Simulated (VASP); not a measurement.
Write the native input for VASP 6.6.1 that does the following.

* Task: relaxation of cell and atoms
* Functional: RPBE
* Potentials or basis: VASP PAW PBE potentials, release 64 (B, Br)
* Cutoff: 600 eV
* k mesh: 8 × 8 × 8
* Occupations: gaussian, width 0.05 eV
* Spin: no spin polarisation
* Further INCAR settings: ALGO = Fast; EDIFF = 1e-06; IBRION = 2; EDIFFG = -0.01; NSW = 60; ISIF = 3

The structure of BBr2 lies in POSCAR:

```
BBr2
1.0
   -2.3414526100      2.3414526100      2.9594097800
    2.3414526100     -2.3414526100      2.9594097800
    2.3414526100      2.3414526100     -2.9594097800
B Br
1 2
Direct
    0.0000000000      0.0000000000      0.0000000000
    0.7500000000      0.2500000000      0.5000000000
    0.2500000000      0.7500000000      0.5000000000
```

The cell was built by a generator and needn't be a form met in nature.

These files were run (other wordings do the same):

INCAR

```
PREC = Accurate
ENCUT = 600
EDIFF = 1E-6
ISMEAR = 0
SIGMA = 0.05
LREAL = F
LASPH = T
NELM = 80
ALGO = Fast
ISIF = 3
LWAVE = F
LCHARG = F
GGA = RP
IBRION = 2
NSW = 60
EDIFFG = -0.01
```

KPOINTS

```
Automatic mesh
0
Gamma
  8 8 8
```

Potentials or basis: VASP PAW PBE potentials, release 64 (B, Br).

Launch:

```bash
$ cat potpaw_PBE.64/B/POTCAR potpaw_PBE.64/Br/POTCAR > POTCAR
$ mpirun -np 1 vasp_std > vasp.out
```

It gave:

```json
{
 "Relaxed volume": "27.26 Å³/atom",
 "Relaxed cell": "a = 4.741 Å, b = 4.741 Å, c = 4.741 Å, α = 111.40°, β = 111.40°, γ = 105.69°",
 "Space group after relaxing (to 0.05 Å)": "I4/mmm (No. 139)",
 "Energy gained by relaxing": "134.8 meV/atom",
 "Ionic steps": "11",
 "Pressure after relaxing": "0.0 GPa",
 "Band gap on the k mesh": "none (metal or under the smearing width)"
}
```

Caveat: the volume moved by over 15 % at a fixed basis, so the end points are rough; the PAW data sets were made with another functional, which shifts forces and pressure a little; an odd number of electrons without spin polarisation forces a metal; a magnetic or distorted state may lie lower.

Run time: 3 min on 1 thread of Intel(R) Xeon(R) 6975P-C (Granite Rapids), on a shared host, peak memory 0.24 GiB.
